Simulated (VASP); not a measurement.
Method: PBE GGA, VASP's PBE PAW potentials (set 64) (plane waves; VASP 6.6.1).

A VASP calculation is set up with these files.

**POSCAR**
```
CsI(110) slab
1
    4.6709346625     0.0000000000     0.0000000000
    0.0000000000     6.6056991691     0.0000000000
    0.0000000000     0.0000000000    25.2398441447
Cs I
3 3
Direct
  0.0000000000   0.5000000000   0.3716605168
  0.0000000000   0.0000000000   0.5000000000
  0.0000000000   0.5000000000   0.6283394832
  0.5000000000   0.0000000000   0.3683011267
  0.5000000000   0.5000000000   0.5000000000
  0.5000000000   0.0000000000   0.6316988733
```

### KPOINTS
```
Automatic mesh
0
Gamma
5 3 1
0 0 0
```

**INCAR**
```
SYSTEM=CsI(110) slab
PREC=Normal; ENCUT=400; LREAL=.False.
LASPH=.True.
EDIFF=1E-6; NELM=100; NELMIN=4
ALGO=Normal; LMAXMIX=4
ISMEAR=0; SIGMA=0.05
GGA=PE
LWAVE=.False.; LCHARG=.False.; LORBIT=11
LVHAR=.True.
DIPOL=0.5 0.5 0.5
LDIPOL=.True.; IDIPOL=3
```

POTCAR, in this order: Cs_sv I (PBE.64 set). Program: vasp_std. Read from the step before: WAVECAR.

Unless said otherwise, spin-orbit coupling is left out, though it shifts the bands of the heavy elements here.

Task: Estimate the energy per atom (σ→0), band gap (on the k-mesh).

Result: 
The energy per atom (σ→0) comes out as -256.0 kJ/mol-atom and the band gap (on the k-mesh) is 3.25 eV.

**OSZICAR**
```
       N       E                     dE             d eps       ncg     rms          rms(c)
DAV:   1    -0.159212681134E+02   -0.15921E+02   -0.91141E-05   352   0.390E-02    0.661E-03
DAV:   2    -0.159212645992E+02    0.35142E-05   -0.15642E-05   384   0.176E-02    0.656E-03
DAV:   3    -0.159212635080E+02    0.10911E-05   -0.13709E-06   288   0.538E-03    0.528E-03
DAV:   4    -0.159212618944E+02    0.16136E-05   -0.28041E-06   336   0.762E-03    0.204E-03
DAV:   5    -0.159212617737E+02    0.12079E-06   -0.84922E-07   240   0.363E-03
   1 F= -.15921262E+02 E0= -.15921262E+02  d E =-.208339E-13
```

The cell is a thin slab with vacuum, built from CsI (CsCl type): (110) face.
